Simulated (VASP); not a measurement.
PbTe (relaxed from the rock salt structure, space group Fm-3m) is relaxed at rising pressure, each step from the one before. Symmetry mostly holds the structure type, and other phases were not tried. The mesh follows the cell, and a change of mesh leaves a small step in the series.

Given:

```xyz
2
Lattice="0.0000 3.2211 3.2211 3.2211 0.0000 3.2211 3.2211 3.2211 0.0000" Properties=species:S:1:pos:R:3 pbc="T T T"
Pb     0.0000     0.0000     0.0000
Te     3.2211     3.2211     3.2211
```

Level of theory: PBEsol GGA, VASP's PBE PAW potentials (set 64) (plane waves; VASP 6.6.1). Numerical set-up: 500 eV cut-off, 7×7×7 Γ-centred mesh, Gaussian smearing of 0.050 eV (at 45 GPa first-order Methfessel-Paxton smearing of 0.1 eV), potentials Pb_d Te.

```csv
P (GPa),V (Å³/atom),H − H(0) (eV/atom),space group,k-mesh
0,33.42,0.000,Fm-3m,7×7×7
5,30.53,0.994,Fm-3m,7×7×7
10,(withheld),(withheld),Fm-3m,8×8×8
20,25.96,3.615,Fm-3m,8×8×8
30,(withheld),(withheld),Fm-3m,8×8×8
45,22.30,7.351,Fm-3m,11×11×11
```

**Question.** Complete the blanks.

**Answer.** 
- 30, V (Å³/atom): 24.21
- 30, H − H(0) (eV/atom): 5.178
- 10, V (Å³/atom): 28.59
- 10, H − H(0) (eV/atom): 1.918

Pressures at which the relaxation failed are left out.

The structure was generated: PbTe was put into the rock salt type (Fm-3m), which is its known phase at ambient pressure. Under pressure PbTe transforms to other structures, so the compressed rock salt cells here are hypothetical at the higher pressures.
